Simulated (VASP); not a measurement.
These are r2SCAN meta-GGA, VASP's PBE PAW potentials (set 64) (plane waves; VASP 6.6.1) values and carry that method's errors.

VASP input:

**POSCAR**
```
CdTe
1
    0.0000000000     3.2558518016     3.2558518016
    3.2558518016     0.0000000000     3.2558518016
    3.2558518016     3.2558518016     0.0000000000
Cd Te
1 1
Direct
  0.0000000000   0.0000000000   0.0000000000
  0.2500000000   0.2500000000   0.2500000000
```

**KPOINTS**
```
Automatic mesh
0
Gamma
6 6 6
0 0 0
```

INCAR:
```
# general
SYSTEM  = CdTe
PREC    = Accurate
ENCUT   = 480
LREAL   = .False.
LASPH   = .True.

# electronic loop
EDIFF   = 1E-7
NELM    = 100
ALGO    = Normal
LMAXMIX = 4
LMIXTAU = .True.

# smearing
ISMEAR  = 0
SIGMA   = 0.05

# functional
METAGGA = R2SCAN

# ions
IBRION  = 2
NSW     = 40
ISIF    = 3
EDIFFG  = -0.01
PSTRESS = 10

# output
LWAVE   = .False.
LCHARG  = .False.
```

POTCAR, in this order: Cd Te (PBE.64 set). Program: vasp_std.

Unless said otherwise, spin-orbit coupling is left out, though it shifts the bands of the heavy elements here.

Question: Predict the energy per atom (σ→0), band gap (on the k-mesh).

Answer: 
energy per atom (σ→0): -23.318 eV/atom
band gap (on the k-mesh): 1.23 eV

### OSZICAR
```
...
DAV:  17    -0.466357863693E+02   -0.36064E-03   -0.25588E-04   416   0.149E-01    0.350E-03
DAV:  18    -0.466357963591E+02   -0.99897E-05   -0.15828E-05   481   0.340E-02    0.792E-03
DAV:  19    -0.466357960155E+02    0.34354E-06   -0.80614E-07   421   0.859E-03    0.219E-03
DAV:  20    -0.466357958628E+02    0.15271E-06   -0.14665E-07   342   0.408E-03    0.431E-03
DAV:  21    -0.466357960797E+02   -0.21686E-06   -0.20290E-07   416   0.473E-03    0.595E-04
DAV:  22    -0.466357963173E+02   -0.23758E-06   -0.67203E-08   298   0.259E-03    0.853E-04
DAV:  23    -0.466357962825E+02    0.34770E-07   -0.81476E-09   213   0.848E-04
   1 F= -.46204959E+02 E0= -.46204959E+02  d E =-.462050E+02
```

The compound is CdTe in the zinc blende structure. It was relaxed first under an external pressure of 1 GPa. With PSTRESS set, F and E0 in the last line of the OSZICAR include the pressure–volume term; the energy per atom in the answer leaves it out.
